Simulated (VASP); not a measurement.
VASP runs on Al (fcc) share one base input (PBE GGA, plane waves, VASP's PBE PAW potentials (set 64)) and change the settings named in each case.

KPOINTS:
```
K-points
0
G
 14 14 14
```

### INCAR
```
SIGMA = 0.1
NELM = 100
ALGO = Normal   # blocked Davidson
ISIF = 2
LREAL = .False.
GGA = PE   # PBE
ISMEAR = 1
LWAVE = .False.
LASPH = .True.
SYSTEM = Al
ENCUT = 400   # plane-wave cut-off (eV)
EDIFF = 1E-6   # SCF stop (eV)
LCHARG = .False.
PREC = Accurate
```

**POSCAR**
```
Al
1.0
  0.0000000000   2.0655000000   2.0655000000
  2.0655000000   0.0000000000   2.0655000000
  2.0655000000   2.0655000000   0.0000000000
Al
1
Cartesian
  0.0000000000   0.0000000000   0.0000000000
```

POTCAR, in this order: Al (PBE.64 set). Program: vasp_std.

| change | E(σ→0) (eV/atom) | −TS (eV) |
|---|---|---|
| base run | -3.7191 | -0.0004 |
| ISMEAR = 0, NELECT = 2.5, SIGMA = 0.05 | -7.2013 | -0.0005 |
| ISMEAR = 0, NELECT = 2.9, SIGMA = 0.05 | -4.4473 | -0.0004 |
| ISMEAR = 0, NELECT = 2.98, SIGMA = 0.05 | -3.8653 | -0.0007 |
| ISMEAR = 0, NELECT = 3.02, SIGMA = 0.05 | -3.5728 | -0.0011 |
| ISMEAR = 0, NELECT = 3.1, SIGMA = 0.05 | -2.9850 | -0.0002 |
| ISMEAR = 0, NELECT = 3.5, SIGMA = 0.05 | 0.1208 | -0.0011 |
Charged cells carry a uniform compensating background. Their total energies depend on where the average electrostatic potential is set to zero, so the fall in energy on removing electrons doesn't mean that charged Al is more stable. The uneven changes in −TS between the charged cells at SIGMA = 0.05 mostly reflect the finite k-mesh, not a trend with charge.

Left out are runs that ran out of time, are held back, or changed the cell or the kind of run, fixed moments of cells without a moment, rows past the twelfth, gaps on odd meshes, pressures of charged cells and columns that move by less than the noise.

The compound is Al in the fcc structure. The cell was not relaxed: it is held slightly stretched, with a lattice constant above the equilibrium one of Al, so the energies are not those of the equilibrium crystal.
